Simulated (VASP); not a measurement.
A convergence study with VASP on NbB (space group Pm): a few settings are varied, all else stays as given below, so the limit is that of these other settings. The cell's lengths are 1 % over those of the tabulated start and one atom is moved, so it is off equilibrium.

```
CELL_PARAMETERS angstrom
      1.67276    -4.43446     0.00000
      1.67276     4.43446     0.00000
      0.00000     0.00000     3.20715
ATOMIC_POSITIONS crystal
  Nb 0.85465 0.14535 0.75000
  Nb 0.14535 0.85465 0.25000
  B  0.55799 0.44201 0.75000
  B  0.46012 0.57610 0.25000
```

These are PBEsol GGA, VASP's PBE PAW potentials (set 64) (plane waves; VASP 6.6.1) values and carry that method's errors. The last row used: ADDGRID = .TRUE., 600 eV cut-off, 11×11×11 Γ-centred mesh, first-order Methfessel-Paxton smearing of 0.10 eV, potentials Nb_sv B.

```tsv
setting	E (eV/atom)	pressure (GPa)	largest force (eV/Å)	plane waves
ADDGRID = unset, ENCUT = 300, PREC = Low	-9.8008	-15.85	0.633	579
ADDGRID = unset, ENCUT = 300, PREC = Normal	-9.8008	-15.87	0.633	579
ADDGRID = .TRUE., ENCUT = 300, PREC = Normal	-9.8008	-15.87	0.633	579
ADDGRID = unset, ENCUT = 300, PREC = Accurate	-9.8006	(withheld)	0.633	579
ADDGRID = .TRUE., ENCUT = 300, PREC = Accurate	-9.8006	(withheld)	0.633	579
ADDGRID = unset, ENCUT = 400, PREC = Low	-9.8071	-14.88	0.626	879
ADDGRID = unset, ENCUT = 400, PREC = Normal	-9.8071	-14.90	0.626	879
ADDGRID = .TRUE., ENCUT = 400, PREC = Normal	-9.8071	-14.90	0.626	879
ADDGRID = unset, ENCUT = 400, PREC = Accurate	-9.8071	-14.90	0.626	879
ADDGRID = .TRUE., ENCUT = 400, PREC = Accurate	-9.8071	-14.90	0.626	879
ADDGRID = unset, ENCUT = 500, PREC = Low	-9.8084	-14.55	0.624	1228
ADDGRID = unset, ENCUT = 500, PREC = Normal	-9.8084	-14.57	0.624	1228
ADDGRID = .TRUE., ENCUT = 500, PREC = Normal	-9.8084	-14.57	0.624	1228
ADDGRID = unset, ENCUT = 500, PREC = Accurate	-9.8084	-14.57	0.624	1228
ADDGRID = .TRUE., ENCUT = 500, PREC = Accurate	-9.8084	-14.57	0.624	1228
ADDGRID = unset, ENCUT = 600, PREC = Low	-9.8088	-14.53	0.623	1615
ADDGRID = unset, ENCUT = 600, PREC = Normal	-9.8089	-14.55	0.623	1615
ADDGRID = .TRUE., ENCUT = 600, PREC = Normal	-9.8089	-14.55	0.623	1615
ADDGRID = unset, ENCUT = 600, PREC = Accurate	-9.8089	-14.55	0.623	1615
ADDGRID = .TRUE., ENCUT = 600, PREC = Accurate	-9.8089	-14.55	0.623	1615
```

Problem. Some entries are withheld; supply them.

Solution. 
- ADDGRID = unset, ENCUT = 300, PREC = Accurate, pressure (GPa): -15.90
- ADDGRID = .TRUE., ENCUT = 300, PREC = Accurate, pressure (GPa): -15.89

Left out are rungs that failed or repeat a setting and relaxations that didn't move; long series are thinned to 24 rows.

The structure comes from a computed database's NbB entry (space group no. 63); how it stands against other phases isn't given here. The cell was not relaxed at this level, it is distorted from the ideal structure.
